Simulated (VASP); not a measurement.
# K2CuMoBr3O3 (Fmm2) in VASP: single point with r2SCAN

Aim: the single point of K2CuMoBr3O3 with r2SCAN.

Everything below comes from runs of VASP 6.6.1. Logs are shortened: lines on timing, memory, paths and dates and some standing lists are left out, and cuts for length are marked.

## Step 1: The cell of the first run

It takes space group Fmm2 (No. 42, orthorhombic). The conventional cell has a = 7.215 Å, b = 11.049 Å, c = 11.768 Å, α = 90.00°, β = 90.00°, γ = 90.00°. Within 4.6 Å of K (site symmetry 2) lie 6 Br at 3.33 to 3.49 Å and 6 O at 3.46 to 4.39 Å and 2 K at 3.61 Å and 4 Mo at 4.31 to 4.53 Å and 4 Cu at 4.32 to 4.52 Å. Cu (site symmetry mm2) has 2 O at 1.94 Å and 1 Br at 2.66 Å within 2.7 Å. Within 2.3 Å of Mo (site symmetry mm2) lie 3 O at 1.72 to 1.81 Å. O (site symmetry m) has 1 Mo at 1.81 Å and 1 Cu at 1.94 Å within 2.4 Å. O (site symmetry mm2) has 1 Mo at 1.72 Å within 2.3 Å. Br (site symmetry m) has 1 Mo at 2.65 Å and 1 Cu at 2.89 Å and 5 O at 3.17 to 3.48 Å and 4 K at 3.42 to 3.49 Å and 2 Br at 3.62 Å within 3.7 Å. Within 3.7 Å of Br (site symmetry mm2) lie 1 Cu at 2.66 Å and 4 K at 3.33 Å and 6 O at 3.36 to 3.66 Å and 1 Mo at 3.54 Å.

## Step 2: Single point, r2SCAN

Input file POSCAR:

```
K2CuMoBr3O3
1.0
    0.0000000000      5.5247145530      5.8841438828
    3.6077300050      0.0000000000      5.8841438828
    3.6077300050      5.5247145530      0.0000000000
K Cu Mo O Br
2 1 1 3 3
Direct
    0.7710909824      0.7710909824      0.7289090176
    0.2710909824      0.2710909824      0.2289090176
    0.5084656349      0.5084656349      0.4915343651
    0.0354259608      0.0354259608      0.9645740392
    0.2168507979      0.7459041133      0.7831492021
    0.1817419314      0.1817419314      0.8182580686
    0.7459041133      0.2168507979      0.2540958867
    0.2563630737      0.7784885445      0.2215114555
    0.7345769788      0.7345769788      0.2654230212
    0.7784885445      0.2563630737      0.7436369263
```

Input file INCAR.step1:

```
SYSTEM = K2CuMoBr3O3
PREC = Accurate
ENCUT = 520
ISMEAR = 0
SIGMA = 0.01
LREAL = .False.
LASPH = .True.
NELM = 80
NBANDS = 52
GGA = PE
ALGO = Normal
EDIFF = 1E-4
LWAVE = .True.
LCHARG = .False.
```

Input file INCAR.step2:

```
SYSTEM = K2CuMoBr3O3
PREC = Accurate
ENCUT = 520
EDIFF = 1E-6
ISMEAR = 0
SIGMA = 0.01
LREAL = .False.
LASPH = .True.
NELM = 80
ALGO = Normal
ISIF = 2
LWAVE = .False.
LCHARG = .True.
METAGGA = R2SCAN
LMIXTAU = .True.
LELF = .True.
LVHAR = .True.
NBANDS = 52
ISTART = 1
```

Input file KPOINTS:

```
regular mesh
0
Gamma
  4 4 4
  0 0 0
```

Potentials or basis: VASP PAW PBE potentials, release 64 (K_sv, Cu, Mo_sv, O, Br).

The run is started by

```sh
> cat potpaw_PBE.64/K_sv/POTCAR potpaw_PBE.64/Cu/POTCAR potpaw_PBE.64/Mo_sv/POTCAR potpaw_PBE.64/O/POTCAR potpaw_PBE.64/Br/POTCAR > POTCAR
> cp INCAR.step1 INCAR
> mpirun -np 1 vasp_std > vasp.out
> cp INCAR.step2 INCAR
> mpirun -np 1 vasp_std > vasp.out
```

OUTCAR:

```text
SYSTEM = K2CuMoBr3O3
   PREC = Accurate
   ENCUT = 520
   EDIFF = 1E-6
   ISMEAR = 0
   LREAL = .False.
   LASPH = .True.
   NELM = 80
   ISIF = 2
   METAGGA = R2SCAN
   ISTART = 1

 ion  position               nearest neighbor table
   1  0.771  0.771  0.729-   2 3.61   2 3.61
   2  0.271  0.271  0.229-   1 3.61   1 3.61
   3  0.508  0.508  0.492-   5 1.94   7 1.94   9 2.66
   4  0.035  0.035  0.965-   6 1.72   5 1.81   7 1.81   8 2.65  10 2.65
   5  0.217  0.746  0.783-   4 1.81   3 1.94
   6  0.182  0.182  0.818-   4 1.72
   7  0.746  0.217  0.254-   4 1.81   3 1.94
   8  0.256  0.778  0.222-   4 2.65
   9  0.735  0.735  0.265-   3 2.66
  10  0.778  0.256  0.744-   4 2.65

  LATTYP: Found a face centered orthorhombic cell.
 ALAT       =     7.2154600100
 B/A-ratio  =     1.5313547703
 C/A-ratio  =     1.6309823281

  Lattice vectors:

 A1 = (   0.0000000000,   5.5247145530,   5.8841438828)
 A2 = (   3.6077300050,   0.0000000000,   5.8841438828)
 A3 = (   3.6077300050,   5.5247145530,   0.0000000000)

Analysis of symmetry for initial positions (statically):
=====================================================================
 Subroutine PRICEL returns:
 Original cell was already a primitive cell.

 Routine SETGRP: Setting up the symmetry group for a
 face centered orthorhombic supercell.

 Subroutine GETGRP returns: Found  4 space group operations
 (whereof  4 operations were pure point group operations)
 out of a pool of  8 trial point group operations.

The static configuration has the point symmetry C_2v.

Analysis of symmetry for dynamics (positions and initial velocities):
=====================================================================
 Subroutine PRICEL returns:
 Original cell was already a primitive cell.

 Routine SETGRP: Setting up the symmetry group for a
 face centered orthorhombic supercell.

 Subroutine GETGRP returns: Found  4 space group operations
 (whereof  4 operations were pure point group operations)
 out of a pool of  8 trial point group operations.

The dynamic configuration has the point symmetry C_2v.

 Subroutine INISYM returns: Found  4 space group operations
 (whereof  4 operations are pure point group operations),
 and found     1 'primitive' translations
[... 99 lines left out ...]
   LNONCOLLINEAR =      F non collinear calculations
   LSORBIT =      F    spin-orbit coupling
   LASPH  =      T    aspherical Exc in radial PAW
   ENCUT  =  520.0 eV  38.22 Ry    6.18 a.u.  15.01 12.83 12.27*2*pi/ulx,y,z
   NELM   =     80;   NELMIN=  2; NELMDL=  0     # of ELM steps
   EDIFF  = 0.1E-05   stopping-criterion for ELM
   LREAL  =      F    real-space projection
[... 7 lines left out ...]
   TEBEG  =    0.0;   TEEND  =   0.0 temperature during run
   PSTRESS=    0.0 pullay stress
   NELECT =      82.0000    total number of electrons
   NUPDOWN=      -1.0000    fix difference up-down
   EMIN   =  10.00;   EMAX   =-10.00  energy-range for DOS
   EFERMI =   0.00;   METHOD = LEGACY
   ISMEAR =     0;   SIGMA  =   0.01  broadening in eV -4-tet -1-fermi 0-gaus
   EFERMI_NEDOS =   21; number of points for ismear=-14 and -15
   IALGO  =     38    algorithm
   IMIX   =      4    mixing-type and parameters
     AMIX     =   0.40;   BMIX     =  1.00
     AMIX_MAG =   1.60;   BMIX_MAG =  1.00
  volume/ion in A,a.u.               =      23.46       158.29
  Fermi-wavevector in a.u.,A,eV,Ry     =   1.153260  2.179345 18.095852  1.330008
  Thomas-Fermi vector in A             =   2.289905
   LORBIT       =      0    0 simple, 1 ext, 2 COOP (PROOUT), +10 PAW based schemes
   METAGGA = R2SCAN    functional components
   LHFCALC =     F    Hartree Fock is set to
   AEXX    =    0.0000 exact exchange contribution
   IVDW    =     0    specifies the selected vdW correction
   LEPSILON=     F    determine dielectric tensor
   LRPA    =     F    only Hartree local field effects (RPA)
 non-spin polarized calculation
 Gauss-broadening in eV      SIGMA  =   0.01
  energy-cutoff  :      520.00
  volume of cell :      234.56
 maximum number of plane-waves:      6374
   NGX = 31   NGY = 25   NGZ = 25

 number of electron      82.0000003 magnetization

 Free energy of the ion-electron system (eV)
  ---------------------------------------------------
  ext. energy  EPLUGINS =         0.00000000
  ---------------------------------------------------
  free energy    TOTEN  =      -121.72933601 eV

  energy without entropy =     -121.72933601  energy(sigma->0) =     -121.72933601

 E-fermi :   1.9293     XC(G=0):  -8.9805

 val. band max:        1.8109088627   @ k =   0.2500   0.0000   0.2500
 cond. band min:       2.5281308493   @ k =  -0.2500   0.5000   0.2500
 fundamental gap:      0.7172219865
 Fermi energy:         1.9292636938

 k-point     1 :       0.0000    0.0000    0.0000
  band No.  band energies     occupation
      1     -63.3866      2.00000
      2     -37.1384      2.00000
      3     -36.8224      2.00000
      4     -36.6624      2.00000
      5     -30.0763      2.00000
      6     -30.0405      2.00000
[... 979 lines left out ...]
     51       8.3927      0.00000
     52       8.4812      0.00000

------------------------ aborting loop because EDIFF is reached ----------------------------------------

  FORCE on cell =-STRESS in cart. coord.  units (eV):
  Direction    XX          YY          ZZ          XY          YZ          ZX
  --------------------------------------------------------------------------------------
  -------------------------------------------------------------------------------------
  Total       -2.6977234     -1.9968847     -2.2291425      0.0000000      0.0000000      0.0000000
  in kB      -18.4268391    -13.6397502    -15.2261909      0.0000000      0.0000000      0.0000000
  external PRESSURE =     -15.7642601 kB  Pullay stress =       0.0000000 kB

 VOLUME and BASIS-vectors are now :
 -----------------------------------------------------------------------------
  energy-cutoff  :      520.00
  volume of cell :      234.56
      direct lattice vectors                 reciprocal lattice vectors
     0.000000000  5.524714553  5.884143883    -0.138591302  0.090502413  0.084974129
     3.607730005  0.000000000  5.884143883     0.138591302 -0.090502413  0.084974129
     3.607730005  5.524714553  0.000000000     0.138591302  0.090502413 -0.084974129

 POSITION                                       TOTAL-FORCE (eV/Angst)
 -----------------------------------------------------------------------------------
      5.41160      8.28707      9.07442         0.000000      0.000000     -0.002697
      1.80387      2.76236      3.19028         0.000000     -0.000000     -0.002697
      3.60773      5.52471      5.98377         0.000000      0.000000      0.009075
      3.60773      5.52471      0.41690         0.000000      0.000000      0.059753
      5.51641      5.52471      5.66499         0.195716      0.000000      0.119394
      3.60773      5.52471      2.13879         0.000000      0.000000     -0.292550
      1.69905      5.52471      5.66499        -0.195716      0.000000      0.119394
      3.60773      2.64012      6.08922         0.000000     -0.031190      0.007403
      3.60773      5.52471      8.64471         0.000000      0.000000     -0.024477
      3.60773      8.40931      6.08922         0.000000      0.031190      0.007403
 -----------------------------------------------------------------------------------
    total drift:                                0.000231     -0.000281      0.007279

  FREE ENERGIE OF THE ION-ELECTRON SYSTEM (eV)
  ---------------------------------------------------
  free  energy   TOTEN  =      -121.7293360141 eV

  energy  without entropy=     -121.7293360141  energy(sigma->0) =     -121.72933601
```

OUTCAR.step1:

```text
SYSTEM = K2CuMoBr3O3
   PREC = Accurate
   ENCUT = 520
   ISMEAR = 0
   LREAL = .False.
   LASPH = .True.
   NELM = 80
[... 1234 lines left out ...]
      3.60773      2.64012      6.08922         0.000000      0.004590      0.000416
      3.60773      5.52471      8.64471         0.000000      0.000000      0.004597
      3.60773      8.40931      6.08922         0.000000     -0.004590      0.000416
 -----------------------------------------------------------------------------------
    total drift:                               -0.000023      0.000036     -0.001405

  FREE ENERGIE OF THE ION-ELECTRON SYSTEM (eV)
  ---------------------------------------------------
  free  energy   TOTEN  =       -50.2550470699 eV

  energy  without entropy=      -50.2550470699  energy(sigma->0) =      -50.25504707
```

OSZICAR.step1:

```text
N       E                     dE             d eps       ncg     rms          rms(c)
DAV:   1     0.868381057724E+03    0.86838E+03   -0.37006E+04  1872   0.152E+03
DAV:   2     0.593424383163E+02   -0.80904E+03   -0.75908E+03  2080   0.420E+02
DAV:   3    -0.531568542584E+02   -0.11250E+03   -0.11045E+03  2544   0.158E+02
DAV:   4    -0.601144004893E+02   -0.69575E+01   -0.69159E+01  2856   0.375E+01
DAV:   5    -0.604340694343E+02   -0.31967E+00   -0.31923E+00  2960   0.682E+00    0.507E+01
DAV:   6    -0.533880043734E+02    0.70461E+01   -0.60502E+01  2536   0.504E+01    0.156E+01
DAV:   7    -0.510939390546E+02    0.22941E+01   -0.19084E+01  2508   0.421E+01    0.149E+01
DAV:   8    -0.506294959823E+02    0.46444E+00   -0.43454E+00  2568   0.174E+01    0.873E+00
DAV:   9    -0.503638522028E+02    0.26564E+00   -0.35169E+00  2648   0.203E+01    0.303E+00
DAV:  10    -0.502675066370E+02    0.96346E-01   -0.37213E-01  2568   0.757E+00    0.148E+00
DAV:  11    -0.502535589995E+02    0.13948E-01   -0.92983E-02  2920   0.473E+00    0.440E-01
DAV:  12    -0.502548663653E+02   -0.13074E-02   -0.21970E-02  2184   0.661E-01    0.228E-01
DAV:  13    -0.502549555546E+02   -0.89189E-04   -0.22496E-03  2864   0.231E-01    0.747E-02
DAV:  14    -0.502550470699E+02   -0.91515E-04   -0.44515E-04  2216   0.147E-01
   1 F= -.50255047E+02 E0= -.50255047E+02  d E =-.718567E-94
```

Run time: 22 min. Hardware: 1 thread of Intel Xeon Platinum 8259CL at 2.50GHz (Skylake/Cascade Lake), shared host; peak memory 0.58 GiB.

Results:

| Quantity | Value |
| --- | --- |
| Free energy | -121.7293 eV |
| Pressure | -1.6 GPa |
| Largest force | 0.293 eV/Å |
| Band gap on the k mesh | 0.72 eV (least direct gap 0.75 eV) |

Forces in eV/Å, atoms in the order of the input:
```
K    0.000  0.000 -0.003
K    0.000  0.000 -0.003
Cu   0.000  0.000  0.009
Mo   0.000  0.000  0.060
O    0.196  0.000  0.119
O    0.000  0.000 -0.293
O   -0.196  0.000  0.119
Br   0.000 -0.031  0.007
Br   0.000  0.000 -0.024
Br   0.000  0.031  0.007
```

Caveat: the PAW data sets were made with another functional, which shifts forces and pressure a little. A k mesh can miss the band edges.
